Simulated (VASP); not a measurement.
# LiBH4 (P4/mmm) in VASP: notebook

Runs on LiBH4. Level: PBE. Tasks: single point, relaxation of cell and atoms.

Everything below comes from runs of VASP 6.6.1. Logs are shortened: lines on timing, memory, paths and dates and some standing lists are left out, and cuts for length are marked.

## (1) The crystal as given

It takes space group P4/mmm (No. 123, tetragonal). The conventional cell has a = 2.787 Å, b = 2.787 Å, c = 5.051 Å, α = 90.00°, β = 90.00°, γ = 90.00°. Li (site symmetry 4/mmm) is surrounded by 8 H at 2.27 Å. B (site symmetry 4/mmm) is surrounded by 6 H at 1.39 Å. H (site symmetry 4mm) is surrounded by 1 B at 1.39 Å. H (site symmetry mmm) has 2 B at 1.39 Å as nearest neighbours.

The cell was built by a generator and needn't be a form met in nature.

## (2) Single point, PBE

The input, INCAR:

```
PREC = Accurate
ENCUT = 520
EDIFF = 1E-7
ISMEAR = 0
SIGMA = 0.1
LREAL = False
LASPH = True
NELM = 100
ALGO = Normal
ISIF = 2
LWAVE = False
LCHARG = True
GGA = PE
LELF = True
LVHAR = True
NBANDS = 14
```

The input, KPOINTS:

```
regular mesh
0
Gamma
  14 14 8
```

The input, POSCAR:

```
LiBH4
1.0
    2.7865059726      0.0000000000      0.0000000000
    0.0000000000      2.7865059726      0.0000000000
    0.0000000000      0.0000000000      5.0507189386
Li B H
1 1 4
Direct
    0.5000000000      0.5000000000      0.5000000000
    0.0000000000      0.0000000000      0.0000000000
    0.0000000000      0.0000000000      0.7245071576
    0.5000000000      0.0000000000      0.0000000000
    0.0000000000      0.5000000000      0.0000000000
    0.0000000000      0.0000000000      0.2754928424
```

Potentials or basis: VASP PAW PBE potentials, release 64 (Li_sv, B, H).

Launch:

```sh
$ cat potpaw_PBE.64/Li_sv/POTCAR potpaw_PBE.64/B/POTCAR potpaw_PBE.64/H/POTCAR > POTCAR
$ mpirun -np 1 vasp_std > vasp.out
```

OUTCAR:

```text
PREC = Accurate
   ENCUT = 520
   EDIFF = 1E-7
   ISMEAR = 0
   LREAL = False
   LASPH = True
   NELM = 100
   ISIF = 2
   GGA = PE

 ion  position               nearest neighbor table
   1  0.500  0.500  0.500-
   2  0.000  0.000  0.000-   3 1.39   6 1.39   5 1.39   4 1.39   5 1.39   4 1.39
   3  0.000  0.000  0.725-   2 1.39
   4  0.500  0.000  0.000-   2 1.39   2 1.39
   5  0.000  0.500  0.000-   2 1.39   2 1.39
   6  0.000  0.000  0.275-   2 1.39

  LATTYP: Found a simple tetragonal cell.
 ALAT       =     2.7865059726
 C/A-ratio  =     1.8125634713

  Lattice vectors:

 A1 = (   2.7865059726,   0.0000000000,   0.0000000000)
 A2 = (   0.0000000000,   2.7865059726,   0.0000000000)
 A3 = (   0.0000000000,   0.0000000000,   5.0507189386)

Analysis of symmetry for initial positions (statically):
=====================================================================
 Subroutine PRICEL returns:
 Original cell was already a primitive cell.

 Routine SETGRP: Setting up the symmetry group for a
 simple tetragonal supercell.

 Subroutine GETGRP returns: Found 16 space group operations
 (whereof 16 operations were pure point group operations)
 out of a pool of 16 trial point group operations.

The static configuration has the point symmetry D_4h.

Analysis of symmetry for dynamics (positions and initial velocities):
=====================================================================
 Subroutine PRICEL returns:
 Original cell was already a primitive cell.

 Routine SETGRP: Setting up the symmetry group for a
 simple tetragonal supercell.

 Subroutine GETGRP returns: Found 16 space group operations
 (whereof 16 operations were pure point group operations)
 out of a pool of 16 trial point group operations.

The dynamic configuration has the point symmetry D_4h.

 Subroutine INISYM returns: Found 16 space group operations
 (whereof 16 operations are pure point group operations),
 and found     1 'primitive' translations

----------------------------------------------------------------------------------------

                                     Primitive cell

  volume of cell :      39.2169

  direct lattice vectors                    reciprocal lattice vectors
     2.786505973  0.000000000  0.000000000     0.358872369  0.000000000  0.000000000
     0.000000000  2.786505973  0.000000000     0.000000000  0.358872369  0.000000000
     0.000000000  0.000000000  5.050718939     0.000000000  0.000000000  0.197991615

  length of vectors
     2.786505973  2.786505973  5.050718939     0.358872369  0.358872369  0.197991615

  position of ions in fractional coordinates (direct lattice)
     0.500000000  0.500000000  0.500000000
     0.000000000  0.000000000  0.000000000
     0.000000000  0.000000000  0.724507158
     0.500000000  0.000000000  0.000000000
     0.000000000  0.500000000  0.000000000
     0.000000000  0.000000000  0.275492842

  ion indices of the primitive-cell ions
   primitive index   ion index
                 1           1
                 2           2
                 3           3
                 4           4
                 5           5
                 6           6

----------------------------------------------------------------------------------------

 KPOINTS: regular mesh

Automatic generation of k-mesh.
 Grid dimensions read from file:
 generate k-points for:   14   14    8

 Generating k-lattice:

  Cartesian coordinates                     Fractional coordinates (reciprocal lattice)
     0.025633741  0.000000000  0.000000000     0.071428571  0.000000000  0.000000000
     0.000000000  0.025633741  0.000000000     0.000000000  0.071428571  0.000000000
     0.000000000  0.000000000  0.024748952     0.000000000  0.000000000  0.125000000

  Length of vectors
     0.025633741  0.025633741  0.024748952

  Shift w.r.t. Gamma in fractional coordinates (k-lattice)
     0.000000000  0.000000000  0.000000000

 Subroutine IBZKPT returns following result:
 ===========================================

 Found    180 irreducible k-points:

 Following reciprocal coordinates:
            Coordinates               Weight
  0.000000  0.000000  0.000000      1.000000
  0.071429  0.000000  0.000000      4.000000
  0.142857  0.000000  0.000000      4.000000
  0.214286  0.000000  0.000000      4.000000
  0.285714  0.000000  0.000000      4.000000
  0.357143  0.000000  0.000000      4.000000
[... 16 lines left out ...]
  0.285714  0.214286  0.000000      8.000000
  0.357143  0.214286  0.000000      8.000000
 [... further k-points ...]
   k-points           NKPTS =    180   k-points in BZ     NKDIM =    180   number of bands    NBANDS=     14
   number of dos      NEDOS =    301   number of ions     NIONS =      6
   total plane-waves  NPLWV =  23040
   dimension x,y,z NGX =    24 NGY =   24 NGZ =   40
   dimension x,y,z NGXF=    48 NGYF=   48 NGZF=   80
   ions per type =               1   1   4
   NGX,Y,Z   is equivalent  to a cutoff of  14.32, 14.32, 13.17 a.u.
   NGXF,Y,Z  is equivalent  to a cutoff of  28.64, 28.64, 26.33 a.u.
 SYSTEM =  unknown system
   PREC   = accura    normal or accurate (medium, high low for compatibility)
   ISTART =      0    job   : 0-new  1-cont  2-samecut
   ICHARG =      2    charge: 1-file 2-atom 10-const
   ISPIN  =      1    spin polarized calculation?
   LNONCOLLINEAR =      F non collinear calculations
   LSORBIT =      F    spin-orbit coupling
   LASPH  =      T    aspherical Exc in radial PAW
   ENCUT  =  520.0 eV  38.22 Ry    6.18 a.u.   5.18  5.18  9.39*2*pi/ulx,y,z
   NELM   =    100;   NELMIN=  2; NELMDL= -5     # of ELM steps
   EDIFF  = 0.1E-06   stopping-criterion for ELM
   LREAL  =      F    real-space projection
   EDIFFG = 0.1E-05   stopping-criterion for IOM
   NSW    =      0    number of steps for IOM
   IBRION =     -1    ionic relax: 0-MD 1-quasi-New 2-CG
   NFREE  =      0    steps in history (QN), initial steepest desc. (CG)
   ISIF   =      2    stress and relaxation
   ISYM   =      2    0-nonsym 1-usesym 2-fastsym
   POTIM  = 0.5000    time-step for ionic-motion
   TEBEG  =    0.0;   TEEND  =   0.0 temperature during run
   PSTRESS=    0.0 pullay stress
   NELECT =      10.0000    total number of electrons
   NUPDOWN=      -1.0000    fix difference up-down
   EMIN   =  10.00;   EMAX   =-10.00  energy-range for DOS
   EFERMI =   0.00;   METHOD = LEGACY
   ISMEAR =     0;   SIGMA  =   0.10  broadening in eV -4-tet -1-fermi 0-gaus
   EFERMI_NEDOS =   21; number of points for ismear=-14 and -15
   IALGO  =     38    algorithm
   IMIX   =      4    mixing-type and parameters
     AMIX     =   0.40;   BMIX     =  1.00
     AMIX_MAG =   1.60;   BMIX_MAG =  1.00
  volume/ion in A,a.u.               =       6.54        44.11
  Fermi-wavevector in a.u.,A,eV,Ry     =   1.038127  1.961775 14.663100  1.077707
  Thomas-Fermi vector in A             =   2.172597
   LORBIT       =      0    0 simple, 1 ext, 2 COOP (PROOUT), +10 PAW based schemes
   GGA     = PE    functional components
   LHFCALC =     F    Hartree Fock is set to
   AEXX    =    0.0000 exact exchange contribution
   IVDW    =     0    specifies the selected vdW correction
   LEPSILON=     F    determine dielectric tensor
   LRPA    =     F    only Hartree local field effects (RPA)
 non-spin polarized calculation
 Gauss-broadening in eV      SIGMA  =   0.10
  energy-cutoff  :      520.00
  volume of cell :       39.22
 maximum number of plane-waves:      1091
 NGX is ok and might be reduce to    24
   NGX = 11   NGY = 11   NGZ = 19

 number of electron      10.0000012 magnetization

 Free energy of the ion-electron system (eV)
  ---------------------------------------------------
  ext. energy  EPLUGINS =         0.00000000
  ---------------------------------------------------
  free energy    TOTEN  =       -20.88631946 eV

  energy without entropy =      -20.88430294  energy(sigma->0) =      -20.88531120

 E-fermi :   2.8840     XC(G=0):  -8.8757

 val. band max:        2.8676725157   @ k =   0.0714   0.0000   0.5000
 cond. band min:       2.8913030075   @ k =   0.2143   0.2143   0.0000
 fundamental gap:      0.0236304918
 Fermi energy:         2.8839903199

 k-point     1 :       0.0000    0.0000    0.0000
  band No.  band energies     occupation
      1     -45.3994      2.00000
      2     -10.7305      2.00000
      3      -4.5065      2.00000
      4      -1.6365      2.00000
      5       3.9572      0.00000
      6       5.2872      0.00000
      7       5.2872      0.00000
      8       9.2055      0.00000
      9       9.7881      0.00000
     10      13.9495      0.00000
     11      14.0947      0.00000
     12      14.0947      0.00000
     13      15.8915      0.00000
     14      17.3604      0.00000

 k-point     2 :       0.0714    0.0000    0.0000
  band No.  band energies     occupation
      1     -45.3986      2.00000
      2     -10.6533      2.00000
      3      -4.4430      2.00000
      4      -1.6039      2.00000
      5       2.7594      1.92192
      6       5.3351      0.00000
      7       6.2554      0.00000
      8       9.5538      0.00000
      9       9.7204      0.00000
     10      13.1306      0.00000
     11      13.6617      0.00000
     12      14.1744      0.00000
     13      16.0414      0.00000
     14      18.1909      0.00000
[... 343 lines left out ...]
      1     -45.3830      2.00000
      2      -8.8481      2.00000
      3      -3.1186      2.00000
      4      -2.4107      2.00000
      5      -0.9259      2.00000
      6       2.7966      1.78364
      7       8.0827      0.00000
      8       8.2215      0.00000
      9      10.6689      0.00000
     10      12.2417      0.00000
     11      12.6869      0.00000
     12      13.5460      0.00000
     13      14.6161      0.00000
     14      15.9805      0.00000

 k-point    24 :       0.3571    0.2143    0.0000
  band No.  band energies     occupation
      1     -45.3798      2.00000
      2      -8.2173      2.00000
      3      -3.5755      2.00000
      4      -2.7752      2.00000
      5      -0.6139      2.00000
      6       2.9962      0.11249
      7       7.2351      0.00000
      8       7.3965      0.00000
      9      10.6339      0.00000
     10      11.5398      0.00000
     11      12.7438      0.00000
     12      13.9544      0.00000
     13      15.0647      0.00000
     14      17.0355      0.00000

 [... further k-points ...]

------------------------ aborting loop because EDIFF is reached ----------------------------------------

  FORCE on cell =-STRESS in cart. coord.  units (eV):
  Direction    XX          YY          ZZ          XY          YZ          ZX
  --------------------------------------------------------------------------------------
  -------------------------------------------------------------------------------------
  Total       -0.0445243     -0.0445243     -0.0554189      0.0000000     -0.0000000      0.0000000
  in kB       -1.8190079     -1.8190079     -2.2640997      0.0000000     -0.0000000      0.0000000
  external PRESSURE =      -1.9673718 kB  Pullay stress =       0.0000000 kB

 VOLUME and BASIS-vectors are now :
 -----------------------------------------------------------------------------
  energy-cutoff  :      520.00
  volume of cell :       39.22
      direct lattice vectors                 reciprocal lattice vectors
     2.786505973  0.000000000  0.000000000     0.358872369  0.000000000  0.000000000
     0.000000000  2.786505973  0.000000000     0.000000000  0.358872369  0.000000000
     0.000000000  0.000000000  5.050718939     0.000000000  0.000000000  0.197991615

 POSITION                                       TOTAL-FORCE (eV/Angst)
 -----------------------------------------------------------------------------------
      1.39325      1.39325      2.52536         0.000000      0.000000     -0.000000
      0.00000      0.00000      0.00000         0.000000      0.000000     -0.000000
      0.00000      0.00000      3.65928         0.000000     -0.000000     -0.005033
      1.39325      0.00000      0.00000         0.000000      0.000000     -0.000000
      0.00000      1.39325      0.00000         0.000000      0.000000     -0.000000
      0.00000      0.00000      1.39144         0.000000     -0.000000      0.005033
 -----------------------------------------------------------------------------------
    total drift:                                0.000000      0.000000     -0.000000

  FREE ENERGIE OF THE ION-ELECTRON SYSTEM (eV)
  ---------------------------------------------------
  free  energy   TOTEN  =       -20.8863194552 eV

  energy  without entropy=      -20.8843029358  energy(sigma->0) =      -20.88531120
```

Run time: 57 s. Hardware: 1 thread of Intel Xeon Platinum 8488C (Sapphire Rapids), shared host; peak memory 0.22 GiB.

Results:

* Free energy: -20.8863 eV
* Largest force: 0.005 eV/Å
* Band gap on the k mesh: none (metal or under the smearing width)

Forces in eV/Å, atoms in the order of the input:
```
Li   0.000  0.000  0.000
B    0.000  0.000  0.000
H    0.000  0.000 -0.005
H    0.000  0.000  0.000
H    0.000  0.000  0.000
H    0.000  0.000  0.005
```

Caveat: the cutoff is under 1.25 times the usual one of these potentials, so pressure, stress and relaxed cells hold a basis-set (Pulay) error.

## (3) Relaxation of cell and atoms, PBE

This run uses another cell than the first one, of 6.55 Å³/atom, 1.003 times its volume.

The input, INCAR:

```
SYSTEM = LiBH4
ALGO = Fast
EDIFF = 1E-7
EDIFFG = -0.01
ENCUT = 600
GGA = PE
IBRION = 2
ISIF = 3
ISMEAR = 0
LASPH = .True.
LCHARG = .False.
LREAL = .False.
LWAVE = .False.
NELM = 60
NSW = 100
PREC = Accurate
SIGMA = 0.1
```

The input, KPOINTS:

```
k-points
0
Gamma
  14 14 8
  0 0 0
```

The input, POSCAR:

```
LiBH4
1.0
    2.7810683854      0.0000000000      0.0000000000
    0.0000000000      2.7810683854      0.0000000000
    0.0000000000      0.0000000000      5.0842398719
Li B H
1 1 4
Direct
    0.5000000000      0.5000000000      0.5000000000
    0.0000000000      0.0000000000      0.0000000000
    0.0000000000      0.0000000000      0.7247059495
    0.5000000000      0.0000000000      0.0000000000
    0.0000000000      0.5000000000      0.0000000000
    0.0000000000      0.0000000000      0.2752940505
```

Potentials or basis: VASP PAW PBE potentials, release 64 (Li_sv, B, H).

Launch:

```sh
$ cat potpaw_PBE.64/Li_sv/POTCAR potpaw_PBE.64/B/POTCAR potpaw_PBE.64/H/POTCAR > POTCAR
$ mpirun -np 1 vasp_std > vasp.out
```

It took 3.1 min on 1 thread of Intel Xeon Platinum 8488C (Sapphire Rapids), shared host; peak memory 0.22 GiB.

The run converged. Its results:

- Free energy: -20.8879 eV
- Relaxed volume: 6.53 Å³/atom
- Relaxed cell: a = 2.786 Å, b = 2.786 Å, c = 5.052 Å, α = 90.00°, β = 90.00°, γ = 90.00°
- Space group after relaxing (to 0.05 Å): P4/mmm (No. 123)
- Energy gained by relaxing: 0.1 meV/atom
- Ionic steps: 5
- Pressure after relaxing: -0.1 GPa
- Largest force after relaxing: 0.009 eV/Å
- Band gap on the k mesh: none (metal or under the smearing width)

Forces in eV/Å, atoms in the order of the input:
```
Li   0.000  0.000  0.000
B    0.000  0.000  0.000
H    0.000  0.000 -0.009
H    0.000  0.000  0.000
H    0.000  0.000  0.000
H    0.000  0.000  0.009
```

Step by step:
```csv
step,energy change (eV),largest force (eV/Å),pressure (GPa),volume (Å³)
1,0.0000,0.0368,-0.31,39.32
2,-0.0004,0.0059,-0.11,39.25
3,-0.0005,0.0205,0.06,39.19
4,-0.0006,0.0177,0.03,39.19
5,-0.0008,0.0093,-0.07,39.21
```

Final structure:
```xyz
6
Lattice="2.7858 0.0000 0.0000 0.0000 2.7858 0.0000 0.0000 0.0000 5.0523" Properties=species:S:1:pos:R:3 pbc="T T T"
Li    1.3929    1.3929    2.5261
B     0.0000    0.0000    0.0000
H     0.0000    0.0000    3.6613
H     1.3929    0.0000    0.0000
H     0.0000    1.3929    0.0000
H     0.0000    0.0000    1.3910
```

Levels at points of the mesh, in eV from the Fermi level:
| k point | band 3 | band 4 | band 5 | band 6 | band 7 | band 8 |
| --- | --- | --- | --- | --- | --- | --- |
| (0.00, 0.00, 0.00) | -7.40 | -4.52 | 1.07 | 2.41 | 2.41 | 6.32 |
| (0.50, 0.00, 0.00) | -8.43 | -5.72 | -2.80 | 2.85 | 3.35 | 3.55 |
| (0.50, 0.50, 0.00) | -7.16 | -7.10 | -4.47 | 2.18 | 3.23 | 3.23 |
| (0.00, 0.00, 0.50) | -8.62 | -1.23 | 1.09 | 1.81 | 2.46 | 2.46 |
| (0.50, 0.00, 0.50) | -8.41 | -7.13 | 0.64 | 1.42 | 2.67 | 3.57 |
| (0.50, 0.50, 0.50) | -7.12 | -6.66 | -5.39 | 2.23 | 2.23 | 3.75 |

Caveat: the cutoff is under 1.25 times the usual one of these potentials, so pressure, stress and relaxed cells hold a basis-set (Pulay) error.

## (4) Single point, PBE

This run uses another cell than the first one, of 6.55 Å³/atom, 1.003 times its volume.

The input, INCAR:

```
SYSTEM = LiBH4
PREC = Accurate
ENCUT = 520
EDIFF = 1E-6
ISMEAR = 0
SIGMA = 0.1
LREAL = .FALSE.
LASPH = .TRUE.
NELM = 100
ALGO = Fast
ISIF = 2
LWAVE = .FALSE.
LCHARG = .TRUE.
GGA = PE
LELF = .TRUE.
LVHAR = .TRUE.
NBANDS = 14
```

The input, KPOINTS:

```
regular mesh
0
G
  6 6 4
  0 0 0
```

POSCAR is that of step 3.

Launch:

```sh
$ cat potpaw_PBE.64/Li_sv/POTCAR potpaw_PBE.64/B/POTCAR potpaw_PBE.64/H/POTCAR > POTCAR
$ mpirun -np 1 vasp_std > vasp.out
```

Run time: 18 s. Hardware: 1 thread of Intel Xeon Platinum 8488C (Sapphire Rapids), shared host; peak memory 0.15 GiB.

Results (log left out):

* Free energy: -20.9024 eV
* Largest force: 0.005 eV/Å
* Band gap on the k mesh: none (metal or under the smearing width)

Forces in eV/Å, atoms in the order of the input:
```
Li   0.000  0.000  0.000
B    0.000  0.000  0.000
H    0.000  0.000 -0.005
H    0.000  0.000  0.000
H    0.000  0.000  0.000
H    0.000  0.000  0.005
```

Levels at points of the mesh, in eV from the Fermi level:
| k point | band 1 | band 2 | band 3 | band 4 | band 5 | band 6 | band 7 | band 8 | band 9 | band 10 |
| --- | --- | --- | --- | --- | --- | --- | --- | --- | --- | --- |
| (0.00, 0.00, 0.00) | -48.66 | -14.13 | -7.84 | -5.01 | 0.55 | 1.92 | 1.92 | 5.89 | 6.36 | 10.53 |
| (0.50, 0.00, 0.00) | -48.65 | -11.20 | -8.97 | -6.15 | -3.28 | 2.38 | 2.90 | 3.07 | 5.42 | 9.74 |
| (0.50, 0.50, 0.00) | -48.63 | -7.70 | -7.70 | -7.50 | -4.87 | 1.69 | 2.81 | 2.81 | 3.54 | 6.80 |
| (0.00, 0.00, 0.50) | -48.66 | -14.01 | -9.04 | -1.79 | 0.57 | 1.30 | 1.97 | 1.97 | 7.00 | 9.90 |
| (0.50, 0.00, 0.50) | -48.65 | -10.96 | -8.96 | -7.53 | 0.11 | 0.99 | 2.18 | 3.08 | 5.37 | 9.13 |
| (0.50, 0.50, 0.50) | -48.63 | -7.66 | -7.66 | -7.08 | -5.77 | 1.83 | 1.83 | 3.28 | 4.84 | 5.94 |

Caveat: the k mesh is coarse (spacing up to 0.38 Å⁻¹), so the values aren't converged; the cutoff is under 1.25 times the usual one of these potentials, so pressure, stress and relaxed cells hold a basis-set (Pulay) error.

## (5) Summary

| task | cell | k mesh | cutoff (eV) | mesh quality | gap on the mesh (eV) | largest force (eV/Å) |
| --- | --- | --- | --- | --- | --- | --- |
| single point | P4/mmm, 6.54 Å³/atom | 14 × 14 × 8 | 520 | not flagged | none | 0.01 |
| relaxation of cell and atoms | relaxed | 14 × 14 × 8 | 600 | not flagged | none | 0.01 |
| single point | P4/mmm, 6.55 Å³/atom | 6 × 6 × 4 | 520 | coarse | none | 0.01 |

Alike in all rows: level PBE; potentials or basis VASP PAW PBE potentials, release 64 (Li_sv, B, H); no spin polarisation; smearing gaussian 0.1 eV.

Caveats: some runs use coarse meshes; the cutoff is under 1.25 times the usual one of these potentials, so pressure, stress and relaxed cells hold a basis-set (Pulay) error.

Absolute energies hang on the potentials; compare differences alone.
